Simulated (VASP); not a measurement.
Computed with r2SCAN meta-GGA, VASP's PBE PAW potentials (set 64) (plane waves; VASP).

A VASP calculation is set up with these files.

POSCAR:
```
BN
1.0
  1.2510513020  -2.1668848059   0.0000000000
  1.2510513020   2.1668848059   0.0000000000
  0.0000000000   0.0000000000   6.7168032237
B N
2 2
Direct
  0.3333330000   0.6666670000   0.2500000000
  0.6666670000   0.3333330000   0.7500000000
  0.6666670000   0.3333330000   0.2500000000
  0.3333330000   0.6666670000   0.7500000000
```

### KPOINTS
```
Automatic
0
G
10 10 4
```

INCAR:
```
# general
SYSTEM   =  BN
PREC     =  Accurate
ENCUT    =  620
LREAL    =  .FALSE.
LASPH    =  .TRUE.

# electronic loop
EDIFF    =  1E-6
NELM     =  100
ALGO     =  Normal
LMIXTAU  =  .TRUE.

# smearing
ISMEAR   =  0
SIGMA    =  0.05

# functional
METAGGA  =  R2SCAN

# ions
IBRION   =  2
NSW      =  40
ISIF     =  3
EDIFFG   =  -0.02

# output
LWAVE    =  .FALSE.
LCHARG   =  .FALSE.
```

POTCAR, in this order: B N (PBE.64 set). Program: vasp_std.

### Question
Predict the energy per atom (σ→0) and volume per atom at which this relaxation stops.

### Answer

```json
{
 "energy per atom (σ→0)": "-9.650 eV/atom",
 "volume_per_atom": "9.18 Å³/atom"
}
```

File OSZICAR:
```
...
DAV:   1    -0.386012848376E+02   -0.20075E-02   -0.65140E-02  1008   0.230E+00    0.206E-01
DAV:   2    -0.385999271693E+02    0.13577E-02   -0.20143E-03  1116   0.463E-01    0.935E-02
DAV:   3    -0.385994932074E+02    0.43396E-03   -0.95125E-04  1192   0.265E-01    0.308E-02
DAV:   4    -0.385994892095E+02    0.39978E-05   -0.16582E-04  1072   0.164E-01    0.121E-02
DAV:   5    -0.385994823648E+02    0.68448E-05   -0.11176E-04  1016   0.143E-01    0.655E-03
DAV:   6    -0.385995266017E+02   -0.44237E-04   -0.28880E-05  1024   0.764E-02    0.315E-03
DAV:   7    -0.385995262355E+02    0.36619E-06   -0.30789E-06  1060   0.253E-02
   6 F= -.38599526E+02 E0= -.38599526E+02  d E =-.459321E-03
```

The compound is BN in the hex structure. This run relaxes it without a dispersion correction. It stopped at its force threshold with about 0.23 GPa of stress left along c, so the soft layer spacing, and with it the volume, isn't fully converged. Symmetry was kept, so distortions that lower it aren't found.
